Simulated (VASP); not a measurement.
# Mo3WSe8 (Pmm2) in VASP: single point with PBE

Aim: the single point of Mo3WSe8 with PBE.

All numbers are computed with VASP 6.6.1; they aren't measurements. Logs are shortened: lines on timing, memory, paths and dates and some standing lists are left out, and cuts for length are marked.

**1. The cell of the first run**

The structure is orthorhombic, space group Pmm2 (No. 25). The conventional cell has a = 3.304 Å, b = 13.105 Å, c = 5.724 Å, α = 90.00°, β = 90.00°, γ = 90.00°. Mo (site symmetry mm2) has 6 Se at 2.53 Å and 4 W at 3.29 to 3.32 Å and 2 Mo at 3.30 Å within 3.4 Å. Within 3.4 Å of Mo (site symmetry mm2) lie 6 Se at 2.53 Å and 6 Mo at 3.30 Å. Mo (site symmetry mm2) has 6 Se at 2.53 Å and 6 Mo at 3.30 Å within 3.4 Å. Within 3.4 Å of Se (site symmetry m) lie 1 W at 2.52 Å and 2 Mo at 2.53 Å and 7 Se at 3.30 to 3.32 Å. Within 3.4 Å of Se (site symmetry m) lie 3 Mo at 2.53 Å and 7 Se at 3.30 to 3.31 Å. Within 3.4 Å of Se (site symmetry m) lie 2 W at 2.53 Å and 1 Mo at 2.53 Å and 7 Se at 3.30 to 3.32 Å. Se (site symmetry m) has 3 Mo at 2.53 Å and 7 Se at 3.30 to 3.32 Å within 3.4 Å. W (site symmetry mm2) has 6 Se at 2.52 to 2.53 Å and 4 Mo at 3.29 to 3.32 Å and 2 W at 3.30 Å within 3.4 Å.

**2. Single point, PBE**

Contents of INCAR:

```
  PREC = Accurate
  ENCUT = 500
  EDIFF = 1E-6
  ISMEAR = -1
  SIGMA = 0.02
  LREAL = F
  LASPH = T
  NELM = 120
  ALGO = Normal
  ISIF = 2
  LWAVE = F
  LCHARG = F
  GGA = PE
  NBANDS = 64
  GGA_COMPAT = F
```

Contents of KPOINTS:

```
regular mesh
0
Gamma
  8 2 4
```

Contents of POSCAR:

```
Mo3WSe8
1.0
    3.3040600493      0.0000000000      0.0000000000
    0.0000000000     13.1047381306      0.0000000000
    0.0000000000      0.0000000000      5.7238961624
Mo Se W
3 8 1
Direct
    0.5000000000      0.5000000000      0.8322374897
    0.0000000000      0.0000000000      0.6666707751
    0.5000000000      0.0000000000      0.1666586833
    0.0000000000      0.6268366113      0.6664584335
    0.5000000000      0.1264736179      0.8333373667
    0.0000000000      0.3731633887      0.6664584335
    0.5000000000      0.8735263821      0.8333373667
    0.5000000000      0.6265615850      0.1667986459
    0.0000000000      0.1264821614      0.3333661953
    0.5000000000      0.3734384150      0.1667986459
    0.0000000000      0.8735178386      0.3333661953
    0.0000000000      0.5000000000      0.3345117393
```

Potentials or basis: VASP PAW PBE potentials, release 64 (Mo_sv, Se, W_sv).

The run is started by

```
cat potpaw_PBE.64/Mo_sv/POTCAR potpaw_PBE.64/Se/POTCAR potpaw_PBE.64/W_sv/POTCAR > POTCAR
mpirun -np 1 vasp_std > vasp.out
```

OUTCAR:

```text
PREC = Accurate
   ENCUT = 500
   EDIFF = 1E-6
   ISMEAR = -1
   LREAL = F
   LASPH = T
   NELM = 120
   ISIF = 2
   GGA = PE

 ion  position               nearest neighbor table
   1  0.500  0.500  0.832-   4 2.53   6 2.53   4 2.53   6 2.53   8 2.53  10 2.53  12 3.29  12 3.29
                            12 3.32  12 3.32
   2  0.000  0.000  0.667-   5 2.53   7 2.53   5 2.53   7 2.53   9 2.53  11 2.53   3 3.30   3 3.30
                             3 3.30   3 3.30
   3  0.500  0.000  0.167-   5 2.53   7 2.53   9 2.53  11 2.53   9 2.53  11 2.53   2 3.30   2 3.30
                             2 3.30   2 3.30
   4  0.000  0.627  0.666-  12 2.52   1 2.53   1 2.53
   5  0.500  0.126  0.833-   2 2.53   2 2.53   3 2.53
   6  0.000  0.373  0.666-  12 2.52   1 2.53   1 2.53
   7  0.500  0.874  0.833-   2 2.53   2 2.53   3 2.53
   8  0.500  0.627  0.167-  12 2.53  12 2.53   1 2.53
   9  0.000  0.126  0.333-   2 2.53   3 2.53   3 2.53
  10  0.500  0.373  0.167-  12 2.53  12 2.53   1 2.53
  11  0.000  0.874  0.333-   2 2.53   3 2.53   3 2.53
  12  0.000  0.500  0.335-   4 2.52   6 2.52   8 2.53  10 2.53   8 2.53  10 2.53   1 3.29   1 3.29
                             1 3.32   1 3.32

  LATTYP: Found a simple orthorhombic cell.
 ALAT       =     3.3040600493
 B/A-ratio  =     1.7323826072
 C/A-ratio  =     3.9662530145

  Lattice vectors:

 A1 = (  -3.3040600493,   0.0000000000,   0.0000000000)
 A2 = (   0.0000000000,   0.0000000000,   5.7238961624)
 A3 = (   0.0000000000,  13.1047381306,   0.0000000000)

Analysis of symmetry for initial positions (statically):
=====================================================================
 Subroutine PRICEL returns:
 Original cell was already a primitive cell.

 Routine SETGRP: Setting up the symmetry group for a
 simple orthorhombic supercell.

 Subroutine GETGRP returns: Found  4 space group operations
 (whereof  4 operations were pure point group operations)
 out of a pool of  8 trial point group operations.

The static configuration has the point symmetry C_2v.

Analysis of symmetry for dynamics (positions and initial velocities):
=====================================================================
 Subroutine PRICEL returns:
 Original cell was already a primitive cell.

 Routine SETGRP: Setting up the symmetry group for a
 simple orthorhombic supercell.

 Subroutine GETGRP returns: Found  4 space group operations
 (whereof  4 operations were pure point group operations)
 out of a pool of  8 trial point group operations.

The dynamic configuration has the point symmetry C_2v.

 Subroutine INISYM returns: Found  4 space group operations
 (whereof  4 operations are pure point group operations),
 and found     1 'primitive' translations

----------------------------------------------------------------------------------------

                                     Primitive cell

  volume of cell :     247.8381

  direct lattice vectors                    reciprocal lattice vectors
     3.304060049  0.000000000  0.000000000     0.302657938  0.000000000  0.000000000
     0.000000000 13.104738131  0.000000000     0.000000000  0.076308278  0.000000000
     0.000000000  0.000000000  5.723896162     0.000000000  0.000000000  0.174706174

  length of vectors
     3.304060049 13.104738131  5.723896162     0.302657938  0.076308278  0.174706174

  position of ions in fractional coordinates (direct lattice)
     0.500000000  0.500000000  0.832237490
     0.000000000  0.000000000  0.666670775
     0.500000000  0.000000000  0.166658683
     0.000000000  0.626836611  0.666458433
     0.500000000  0.126473618  0.833337367
     0.000000000  0.373163389  0.666458433
     0.500000000  0.873526382  0.833337367
     0.500000000  0.626561585  0.166798646
     0.000000000  0.126482161  0.333366195
     0.500000000  0.373438415  0.166798646
     0.000000000  0.873517839  0.333366195
     0.000000000  0.500000000  0.334511739

  ion indices of the primitive-cell ions
   primitive index   ion index
                 1           1
                 2           2
                 3           3
                 4           4
                 5           5
                 6           6
                 7           7
                 8           8
                 9           9
                10          10
                11          11
                12          12

----------------------------------------------------------------------------------------

 KPOINTS: regular mesh

Automatic generation of k-mesh.
 Grid dimensions read from file:
 generate k-points for:    8    2    4

 Generating k-lattice:

  Cartesian coordinates                     Fractional coordinates (reciprocal lattice)
     0.037832242  0.000000000  0.000000000     0.125000000  0.000000000  0.000000000
     0.000000000  0.038154139  0.000000000     0.000000000  0.500000000  0.000000000
     0.000000000  0.000000000  0.043676544     0.000000000  0.000000000  0.250000000

  Length of vectors
     0.037832242  0.038154139  0.043676544

  Shift w.r.t. Gamma in fractional coordinates (k-lattice)
     0.000000000  0.000000000  0.000000000

 Subroutine IBZKPT returns following result:
 ===========================================

 Found     30 irreducible k-points:

 Following reciprocal coordinates:
            Coordinates               Weight
  0.000000  0.000000  0.000000      1.000000
  0.125000  0.000000  0.000000      2.000000
  0.250000  0.000000  0.000000      2.000000
  0.375000  0.000000  0.000000      2.000000
  0.500000  0.000000  0.000000      1.000000
  0.000000  0.500000  0.000000      1.000000
[... 16 lines left out ...]
  0.250000  0.000000  0.500000      2.000000
  0.375000  0.000000  0.500000      2.000000
 [... further k-points ...]
   k-points           NKPTS =     30   k-points in BZ     NKDIM =     30   number of bands    NBANDS=     64
   number of dos      NEDOS =    301   number of ions     NIONS =     12
   total plane-waves  NPLWV =  96768
   dimension x,y,z NGX =    24 NGY =   96 NGZ =   42
   dimension x,y,z NGXF=    48 NGYF=  192 NGZF=   84
   ions per type =               3   8   1
   NGX,Y,Z   is equivalent  to a cutoff of  12.08, 12.18, 12.20 a.u.
   NGXF,Y,Z  is equivalent  to a cutoff of  24.15, 24.36, 24.40 a.u.
 SYSTEM =  unknown system
   PREC   = accura    normal or accurate (medium, high low for compatibility)
   ISTART =      0    job   : 0-new  1-cont  2-samecut
   ICHARG =      2    charge: 1-file 2-atom 10-const
   ISPIN  =      1    spin polarized calculation?
   LNONCOLLINEAR =      F non collinear calculations
   LSORBIT =      F    spin-orbit coupling
   LASPH  =      T    aspherical Exc in radial PAW
   ENCUT  =  500.0 eV  36.75 Ry    6.06 a.u.   6.02 23.89 10.44*2*pi/ulx,y,z
   NELM   =    120;   NELMIN=  2; NELMDL= -5     # of ELM steps
   EDIFF  = 0.1E-05   stopping-criterion for ELM
   LREAL  =      F    real-space projection
   EDIFFG = 0.1E-04   stopping-criterion for IOM
   NSW    =      0    number of steps for IOM
   IBRION =     -1    ionic relax: 0-MD 1-quasi-New 2-CG
   NFREE  =      0    steps in history (QN), initial steepest desc. (CG)
   ISIF   =      2    stress and relaxation
   ISYM   =      2    0-nonsym 1-usesym 2-fastsym
   POTIM  = 0.5000    time-step for ionic-motion
   TEBEG  =    0.0;   TEEND  =   0.0 temperature during run
   PSTRESS=    0.0 pullay stress
   NELECT =     104.0000    total number of electrons
   NUPDOWN=      -1.0000    fix difference up-down
   EMIN   =  10.00;   EMAX   =-10.00  energy-range for DOS
   EFERMI =   0.00;   METHOD = LEGACY
   ISMEAR =    -1;   SIGMA  =   0.02  broadening in eV -4-tet -1-fermi 0-gaus
   EFERMI_NEDOS =   21; number of points for ismear=-14 and -15
   IALGO  =     38    algorithm
   IMIX   =      4    mixing-type and parameters
     AMIX     =   0.40;   BMIX     =  1.00
     AMIX_MAG =   1.60;   BMIX_MAG =  1.00
  volume/ion in A,a.u.               =      20.65       139.37
  Fermi-wavevector in a.u.,A,eV,Ry     =   1.225641  2.316126 20.438614  1.502196
  Thomas-Fermi vector in A             =   2.360671
   LORBIT       =      0    0 simple, 1 ext, 2 COOP (PROOUT), +10 PAW based schemes
   GGA     = PE    functional components
   LHFCALC =     F    Hartree Fock is set to
   AEXX    =    0.0000 exact exchange contribution
   IVDW    =     0    specifies the selected vdW correction
   LEPSILON=     F    determine dielectric tensor
   LRPA    =     F    only Hartree local field effects (RPA)
 non-spin polarized calculation
  energy-cutoff  :      500.00
  volume of cell :      247.84
 maximum number of plane-waves:      6344
   NGX = 13   NGY = 47   NGZ = 21

 number of electron     104.0000004 magnetization

 Free energy of the ion-electron system (eV)
  ---------------------------------------------------
  ext. energy  EPLUGINS =         0.00000000
  ---------------------------------------------------
  free energy    TOTEN  =       -81.44236522 eV

  energy without entropy =      -81.44236522  energy(sigma->0) =      -81.44236522

 E-fermi :   6.6214     XC(G=0): -10.5593

 val. band max:        6.1301435379   @ k =   0.0000   0.0000   0.0000
 cond. band min:       7.0501536824   @ k =   0.3750   0.0000   0.0000
 fundamental gap:      0.9200101445
 Fermi energy:         6.6214014348

 k-point     1 :       0.0000    0.0000    0.0000
  band No.  band energies     occupation
      1     -68.1692      2.00000
      2     -55.0784      2.00000
      3     -55.0555      2.00000
      4     -55.0052      2.00000
      5     -32.4197      2.00000
      6     -32.3886      2.00000
[... 56 lines left out ...]
     63       8.9850      0.00000
     64       9.0376      0.00000

 k-point     2 :       0.1250    0.0000    0.0000
  band No.  band energies     occupation
      1     -68.1685      2.00000
      2     -55.0759      2.00000
      3     -55.0547      2.00000
      4     -55.0035      2.00000
      5     -32.4169      2.00000
      6     -32.3854      2.00000
[... 56 lines left out ...]
     63       8.8385      0.00000
     64       8.8977      0.00000

 k-point     3 :       0.2500    0.0000    0.0000
  band No.  band energies     occupation
      1     -68.1668      2.00000
      2     -55.0693      2.00000
      3     -55.0531      2.00000
      4     -54.9994      2.00000
      5     -32.4115      2.00000
      6     -32.3957      2.00000
[... 1396 lines left out ...]
     63       8.8345      0.00000
     64       9.0442      0.00000

 k-point    24 :       0.3750    0.0000    0.5000
  band No.  band energies     occupation
      1     -68.1651      2.00000
      2     -55.0574      2.00000
      3     -55.0569      2.00000
      4     -54.9953      2.00000
      5     -32.4525      2.00000
      6     -32.4035      2.00000
[... 56 lines left out ...]
     63       9.4160      0.00000
     64       9.5450      0.00000

 [... further k-points ...]
[... 5 lines left out ...]
  --------------------------------------------------------------------------------------
  -------------------------------------------------------------------------------------
  Total        3.8879845      6.4655107      3.8918822      0.0000000      0.0000000      0.0000000
  in kB       25.1343168     41.7970271     25.1595138      0.0000000      0.0000000      0.0000000
  external PRESSURE =      30.6969525 kB  Pullay stress =       0.0000000 kB

 VOLUME and BASIS-vectors are now :
 -----------------------------------------------------------------------------
  energy-cutoff  :      500.00
  volume of cell :      247.84
      direct lattice vectors                 reciprocal lattice vectors
     3.304060049  0.000000000  0.000000000     0.302657938  0.000000000  0.000000000
     0.000000000 13.104738131  0.000000000     0.000000000  0.076308278  0.000000000
     0.000000000  0.000000000  5.723896162     0.000000000  0.000000000  0.174706174

 POSITION                                       TOTAL-FORCE (eV/Angst)
 -----------------------------------------------------------------------------------
      1.65203      6.55237      4.76364        -0.000000      0.000000      0.009611
      0.00000      0.00000      3.81595        -0.000000      0.000000     -0.000374
      1.65203      0.00000      0.95394        -0.000000      0.000000     -0.000376
      0.00000      8.21453      3.81474         0.000000      0.266118      0.041065
      1.65203      1.65740      4.76994         0.000000      0.233971      0.000055
      0.00000      4.89021      3.81474         0.000000     -0.266118      0.041065
      1.65203     11.44733      4.76994         0.000000     -0.233971      0.000055
      1.65203      8.21093      0.95474        -0.000000      0.294003     -0.041151
      0.00000      1.65752      1.90815        -0.000000      0.233706      0.000320
      1.65203      4.89381      0.95474        -0.000000     -0.294003     -0.041151
      0.00000     11.44722      1.90815        -0.000000     -0.233706      0.000320
      0.00000      6.55237      1.91471        -0.000000      0.000000     -0.009439
 -----------------------------------------------------------------------------------
    total drift:                                0.000000      0.000000     -0.000072

  FREE ENERGIE OF THE ION-ELECTRON SYSTEM (eV)
  ---------------------------------------------------
  free  energy   TOTEN  =       -81.4423652235 eV

  energy  without entropy=      -81.4423652235  energy(sigma->0) =      -81.44236522
```

Run time: 7.9 min. Hardware: 1 thread of Intel Xeon Platinum 8259CL at 2.50GHz (Skylake/Cascade Lake), shared host; peak memory 0.54 GiB.

Results:

```yaml
Free_energy: -81.4424 eV
Pressure: 3.1 GPa
Largest_force: 0.297 eV/Å
Band_gap_on_the_k_mesh: 0.92 eV (least direct gap 1.23 eV)
```

Forces on the atoms (eV/Å):
```
Mo   0.000  0.000  0.010
Mo   0.000  0.000  0.000
Mo   0.000  0.000  0.000
Se   0.000  0.266  0.041
Se   0.000  0.234  0.000
Se   0.000 -0.266  0.041
Se   0.000 -0.234  0.000
Se   0.000  0.294 -0.041
Se   0.000  0.234  0.000
Se   0.000 -0.294 -0.041
Se   0.000 -0.234  0.000
W    0.000  0.000 -0.009
```

Stress tensor (GPa, compression positive):
```
2.51 0.00 0.00
0.00 4.18 0.00
0.00 0.00 2.52
```

Levels at points of the mesh, in eV from the valence-band top:
| k point | band 49 | band 50 | band 51 | band 52 | band 53 | band 54 | band 55 | band 56 |
| --- | --- | --- | --- | --- | --- | --- | --- | --- |
| (0.00, 0.00, 0.00) | -1.01 | -1.01 | -0.93 | 0.00 | 1.50 | 1.80 | 1.88 | 2.29 |
| (0.50, 0.00, 0.00) | -0.88 | -0.87 | -0.77 | -0.73 | 1.23 | 1.27 | 1.73 | 1.84 |
| (0.00, 0.50, 0.00) | -1.12 | -1.09 | -0.22 | -0.16 | 1.50 | 1.80 | 1.94 | 2.25 |
| (0.50, 0.50, 0.00) | -0.84 | -0.84 | -0.82 | -0.76 | 1.43 | 1.45 | 1.52 | 1.66 |
| (0.00, 0.00, 0.50) | -1.25 | -1.24 | -1.15 | -1.11 | 1.21 | 1.28 | 1.76 | 1.84 |
| (0.50, 0.00, 0.50) | -1.10 | -1.09 | -1.00 | -0.99 | 1.50 | 1.50 | 1.64 | 1.87 |
| (0.00, 0.50, 0.50) | -1.15 | -1.15 | -1.15 | -1.10 | 1.50 | 1.54 | 1.56 | 1.69 |
| (0.50, 0.50, 0.50) | -1.10 | -1.09 | -1.09 | -1.06 | 1.50 | 1.50 | 1.65 | 1.91 |

Caveat: spin-orbit coupling is left out, which moves the levels of the heavy elements; this functional lacks dispersion, which binds the layers, so the pressure and a relaxed spacing across them are unreliable. A k mesh can miss the band edges.
